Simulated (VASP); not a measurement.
# LuSb (strained zincblende): one r²SCAN single-point calculation in two programs

```yaml
crystal:
  lattice:
    - [0.13762, 3.44577, 3.44577]
    - [3.44577, 0.13762, 3.44577]
    - [3.44577, 3.44577, 0.13762]
  atoms:
    - { symbol: Lu, position: [0.00413, 0.00413, 0.00413] }
    - { symbol: Sb, position: [0.24587, 0.24587, 0.24587] }
```

The two codes use different PAW datasets and cutoffs. VASP's cell holds 14 valence electrons and the unnamed code's 40. The unnamed code's stress includes a Pulay correction; VASP's doesn't.

Cutoffs: 520 eV in VASP, 500 eV in the unnamed code. k meshes: 6×6×6 and 6×6×6.

```tsv
	VASP	unnamed code
gap between bands v and c	1.67 eV	1.68 eV
least direct gap	1.67 eV	1.68 eV
pressure	0.7 GPa	0.9 GPa
```

Band v is the last that the valence electrons fill when counted band by band, and c is the next. Levels in eV from the top of v, the unnamed code:

```csv
point,v−1,v,c,c+1
Γ,-0.40,-0.40,3.34,3.50
X,-0.30,0.00,1.68,2.82
K,-0.97,-0.28,1.98,3.33
L,-0.42,-0.31,3.09,3.62
W,-1.32,-0.28,1.92,3.35
```

VASP:

| point | v−1 | v | c | c+1 |
| --- | --- | --- | --- | --- |
| Γ | -0.40 | -0.40 | 3.33 | 3.51 |
| X | -0.30 | 0.00 | 1.67 | 2.81 |
| K | -0.98 | -0.28 | 1.98 | 3.34 |
| L | -0.42 | -0.30 | 3.08 | 3.63 |
| W | -1.32 | -0.29 | 1.92 | 3.36 |

Run time: the r2SCAN single point behind this (2 atoms in its input) took 3.2 min (wall time) on one MPI rank of Intel Xeon Platinum 8488C. Launch command: `mpirun -np 1 vasp_std`. The host was shared with other jobs.
